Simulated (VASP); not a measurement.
Wanted: the native input for a VASP 6.6.1 run.

```
Task                   : single point
Functional             : PBE
Potentials or basis    : VASP PAW PBE potentials, release 64 (W_sv, S, C, H)
Cutoff                 : 520 eV
k mesh                 : 2 × 2 × 1
Occupations            : gaussian, width 0.05 eV
Spin                   : no spin polarisation
Dipole correction      : no
Further INCAR settings : LREAL = Auto; ALGO = Fast; EDIFF = 1e-07; NBANDS = 71
```

The structure of HW2CS4 lies in POSCAR:

```
HW2CS4
1.0
    6.3600000000      0.0000000000      0.0000000000
   -3.1800000000      5.5079220000      0.0000000000
    0.0000000000      0.0000000000     14.1500000000
W S C H
4 8 2 2
Direct
   -0.0281600749     -0.0094324139      0.1305879859
   -0.0281136324      0.4906447477      0.1305774558
    0.4718443159     -0.0094478462      0.1305573852
    0.4718749613      0.4906587276      0.1305607774
    0.3052422399      0.1572958005      0.2415669258
    0.3051728459      0.1572633018      0.0195792933
    0.3051984184      0.6572741952      0.2415943463
    0.3051759793      0.6572654805      0.0195460071
    0.8051764818      0.1572671145      0.2415688339
    0.8052180238      0.1572734690      0.0195769611
    0.8051645981      0.6572493220      0.2415946290
    0.8052139801      0.6572952558      0.0195621908
    0.8916885487      0.5040610597      0.5645093993
    0.7027622852      0.4101270860      0.5213248763
    1.0592612854      0.5873165960      0.6028804947
    0.5352323575      0.3269191176      0.4829283392
```

The cell was built by a generator and needn't be a form met in nature.

These files were run (other wordings do the same):

INCAR

```
SYSTEM = HW2CS4
PREC = Accurate ; ENCUT = 520
EDIFF = 1E-7 ; ISMEAR = 0
SIGMA = 0.05 ; LREAL = Auto
LASPH = .TRUE. ; NELM = 100
ALGO = Fast ; ISIF = 2
LWAVE = .FALSE. ; LCHARG = .TRUE.
GGA = PE ; LELF = .TRUE.
LVHAR = .TRUE. ; NBANDS = 71
```

KPOINTS

```
regular mesh
0
G
  2 2 1
  0 0 0
```

Potentials or basis: VASP PAW PBE potentials, release 64 (W_sv, S, C, H).

Command:

```bash
$ cat potpaw_PBE.64/W_sv/POTCAR potpaw_PBE.64/S/POTCAR potpaw_PBE.64/C/POTCAR potpaw_PBE.64/H/POTCAR > POTCAR
$ mpirun -np 1 vasp_std > vasp.out
```

It gave:

```
Largest force          : 0.111 eV/Å
Band gap on the k mesh : 2.36 eV, indirect (least direct gap 2.89 eV)
```

Caveat: the k mesh is coarse (spacing up to 0.57 Å⁻¹), so the values aren't converged; the standard files for N, O and F lose accuracy on very short bonds; spin-orbit coupling is left out, which moves the levels of the heavy elements.

Wall time 7.4 min on 1 thread of AMD EPYC 7R13 Processor (Zen 3), with other jobs on the host, peak memory 0.55 GiB.
